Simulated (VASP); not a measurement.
Consider the following.

```
As
1.0
    3.73005    -1.90983    -0.00269
    3.73005     1.90983    -0.00269
    2.75447     0.00000     3.15810
As
2
Direct
  0.22709   0.22709   0.22709
  0.77291   0.77291   0.77291
```

These are PBE GGA, VASP's PBE PAW potentials (set 64) (plane waves; VASP) values and carry that method's errors. Settings: 480 eV cut-off, 10×10×10 Γ-centred mesh, first-order Methfessel-Paxton smearing of 0.10 eV, potentials As.

Each row applies one change to this cell, which was relaxed at other settings and keeps the small stress of the first row; at a fixed cut-off the stress holds a Pulay part, so it need not integrate to ΔE exactly. Stress is in GPa, positive when the cell is compressed.

| change | ΔE (meV/atom) | σxx | σyy | σzz | largest shear component, with its sign (GPa) | largest force (eV/Å) |
|---|---|---|---|---|---|---|
| none | 0.0 | 0.07 | -0.02 | -0.01 | 0.03 | 0.004 |
| uniaxial strain of +3.0 % along y with the ions relaxed | 7.3 | -0.37 | -3.45 | -1.36 | -0.21 | 0.002 |
| isotropic strain of +4.0 % | ? | ? | ? | ? | ? | ? |
| atom 2 (As) moved by -0.100 Å along x | ? | ? | ? | ? | ? | ? |
| uniaxial strain of -4.0 % along x | 11.4 | 4.11 | 1.33 | 2.15 | -1.57 | 0.378 |
| atom 1 (As) moved by -0.025 Å along y | 0.7 | 0.07 | 0.02 | -0.01 | 0.49 | 0.109 |
| isotropic strain of +0.5 % | 1.0 | -0.74 | -1.13 | -1.09 | 0.12 | 0.097 |
| biaxial strain of -1.0 % in the xz plane with the ions relaxed | 1.6 | 0.93 | 0.72 | 1.33 | -0.41 | 0.010 |

Question: What belongs in the gaps?

Answer: 
- isotropic strain of +4.0 %, ΔE (meV/atom): 61.2
- isotropic strain of +4.0 %, σxx: -5.04
- isotropic strain of +4.0 %, σyy: -7.04
- isotropic strain of +4.0 %, σzz: -6.85
- isotropic strain of +4.0 %, largest shear component, with its sign (GPa): 0.62
- isotropic strain of +4.0 %, largest force (eV/Å): 0.649
- atom 2 (As) moved by -0.100 Å along x, ΔE (meV/atom): 18.5
- atom 2 (As) moved by -0.100 Å along x, σxx: -3.39
- atom 2 (As) moved by -0.100 Å along x, σyy: -1.25
- atom 2 (As) moved by -0.100 Å along x, σzz: -1.29
- atom 2 (As) moved by -0.100 Å along x, largest shear component, with its sign (GPa): -0.07
- atom 2 (As) moved by -0.100 Å along x, largest force (eV/Å): 0.707

Failed runs are left out, and for metals the shear rows, which the mesh's noise covers.

The compound is As in the a7 structure.
